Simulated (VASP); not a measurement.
A cell of Lu (hcp) near equilibrium:

```xyz
2
Lattice="1.7567 -3.0426 0.0000 1.7567 3.0426 0.0000 0.0000 0.0000 5.4844" Properties=species:S:1:pos:R:3 pbc="T T T"
Lu     1.7567     1.0142     1.3711
Lu     1.7567    -1.0142     4.1133
```

The numbers are results of PBE GGA, VASP's PBE PAW potentials (set 64) (plane waves; VASP 6.6.1), not measurements.

| run | ΔE (meV/atom) | σxx | σyy | σzz | largest shear component, with its sign (GPa) | largest force (eV/Å) |
|---|---|---|---|---|---|---|
| as it is | 0.0 | 0.13 | 0.13 | -0.07 | 0.00 | 0.000 |
| after one change | 0.7 | 0.13 | 0.13 | -0.05 | 0.00 | 0.114 |
Stress is in GPa, positive when the cell is compressed.

Which change was made?
(A) atom 2 (Lu) moved by -0.025 Å along z
(B) biaxial strain of +2.0 % in the xy plane
(C) isotropic strain of +4.0 %

A, atom 2 (Lu) moved by -0.025 Å along z

The compound is Lu in the hcp structure.
